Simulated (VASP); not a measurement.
Input:

```xyz
2
Lattice="2.8379 0.0000 0.0000 0.0000 2.8379 0.0000 0.0000 0.0000 3.7207" Properties=species:S:1:pos:R:3 pbc="T T T"
Cu     0.0000     0.0000     0.0000
Au     1.4190     1.4190     1.8604
```

Method: PBE GGA, VASP's PBE PAW potentials (set 64) (plane waves; VASP). Run with 480 eV cut-off, 16×16×12 Γ-centred mesh, first-order Methfessel-Paxton smearing of 0.10 eV, potentials Cu Au.

Each row applies one change to this cell, which was relaxed at other settings and keeps the small stress of the first row; at a fixed cut-off the stress holds a Pulay part, so it need not integrate to ΔE exactly. Stress is in GPa, positive when the cell is compressed.

| change | ΔE (meV/atom) | σxx | σyy | σzz | largest shear component, with its sign (GPa) | largest force (eV/Å) |
|---|---|---|---|---|---|---|
| none | 0.0 | 0.69 | 0.69 | -0.54 | 0.00 | 0.000 |
| uniaxial strain of +0.5 % along z | 0.3 | 0.05 | 0.05 | -1.29 | 0.00 | 0.000 |
| uniaxial strain of -0.5 % along z | 0.0 | 1.35 | 1.35 | 0.22 | 0.00 | 0.000 |
| uniaxial strain of +1.0 % along z | 1.0 | -0.58 | -0.58 | -2.03 | 0.00 | 0.000 |
| uniaxial strain of -1.0 % along z | 0.4 | 2.04 | 2.04 | 1.01 | 0.00 | 0.000 |
| uniaxial strain of +1.5 % along z | 2.0 | -1.19 | -1.19 | -2.75 | 0.00 | 0.000 |
| uniaxial strain of -1.5 % along z | 1.1 | 2.74 | 2.74 | 1.84 | 0.00 | 0.000 |
| uniaxial strain of +2.0 % along z | 3.4 | -1.78 | -1.78 | -3.43 | 0.00 | 0.000 |
| uniaxial strain of -2.0 % along z | 2.3 | 3.44 | 3.44 | 2.73 | 0.00 | 0.000 |
| uniaxial strain of +2.5 % along z | 5.1 | -2.35 | -2.35 | -4.08 | 0.00 | 0.000 |
| uniaxial strain of -2.5 % along z | 3.9 | 4.16 | 4.16 | 3.68 | 0.00 | 0.000 |
| uniaxial strain of +3.0 % along z | 7.0 | -2.91 | -2.91 | -4.70 | 0.00 | 0.000 |
| uniaxial strain of -3.0 % along z | 6.0 | 4.90 | 4.90 | 4.67 | 0.00 | 0.000 |

Failed runs are left out, and for metals the shear rows, which the mesh's noise covers.

The compound is CuAu in the L1_0 structure.
